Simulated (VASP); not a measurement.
Set up this calculation in VASP 6.6.1, as the native input.

- Task: single point
- Functional: r2SCAN
- Potentials or basis: VASP PAW PBE potentials, release 64 (Cu, F)
- Cutoff: 520 eV
- k mesh: 12 × 12 × 6
- Occupations: fermi-dirac, width 0.02 eV
- Spin: no spin polarisation
- Dipole correction: no
- Further INCAR settings: ALGO = Normal; EDIFF = 1e-07; NBANDS = 26

CuF:

```
Cu F
1.0
     3.60865    0.00000    0.00000
    -1.80433    3.12519    0.00000
     0.00000    0.00000    5.08252
Cu F
2 2
Cartesian
  0.0000 2.0835 1.2706
  1.8043 1.0417 3.8119
  1.8043 1.0417 1.2706
  0.0000 2.0835 3.8119
```

The cell was built by a generator and needn't be a form met in nature.

The cell isn't the ideal one: biaxial_xy strain +2.9%.

One way to write it, as run:

POSCAR

```
CuF
1.0
    3.6086538685      0.0000000000      0.0000000000
   -1.8043269342      3.1251859236      0.0000000000
    0.0000000000      0.0000000000      5.0825198265
Cu F
2 2
Direct
    0.3333333333      0.6666666667      0.2500000000
    0.6666666667      0.3333333333      0.7500000000
    0.6666666667      0.3333333333      0.2500000000
    0.3333333333      0.6666666667      0.7500000000
```

INCAR.step1

```
SYSTEM = CuF
ALGO = Normal
EDIFF = 1E-4
ENCUT = 520
GGA = PE
ISMEAR = -1
LASPH = .True.
LCHARG = .False.
LREAL = .False.
LWAVE = .True.
NBANDS = 26
NELM = 60
PREC = Accurate
SIGMA = 0.02
```

INCAR.step2

```
SYSTEM = CuF
ALGO = Normal
EDIFF = 1E-7
ENCUT = 520
ISIF = 2
ISMEAR = -1
ISTART = 1
LASPH = .True.
LCHARG = .False.
LMIXTAU = .True.
LREAL = .False.
LWAVE = .False.
METAGGA = R2SCAN
NBANDS = 26
NELM = 60
PREC = Accurate
SIGMA = 0.02
```

KPOINTS

```
k-points
0
Gamma
  12 12 6
  0 0 0
```

Potentials or basis: VASP PAW PBE potentials, release 64 (Cu, F).

Command:

```bash
$ cat potpaw_PBE.64/Cu/POTCAR potpaw_PBE.64/F/POTCAR > POTCAR
$ cp INCAR.step1 INCAR
$ mpirun -np 1 vasp_std > vasp.out
$ cp INCAR.step2 INCAR
$ mpirun -np 1 vasp_std > vasp.out
```

It gave:

```json
{
  "Pressure": "-4.3 GPa",
  "Band gap on the k mesh": "none (metal or under the smearing width)"
}
```

Caveat: the PAW data sets were made with another functional, which shifts forces and pressure a little; the run has no spin polarisation; semilocal functionals often make such compounds metallic where correlation or magnetic order opens a gap, which also shifts bond lengths.

Run time: 3.4 min on 1 thread of Intel(R) Xeon(R) 6975P-C (Granite Rapids) (shared host), peak memory 0.24 GiB.
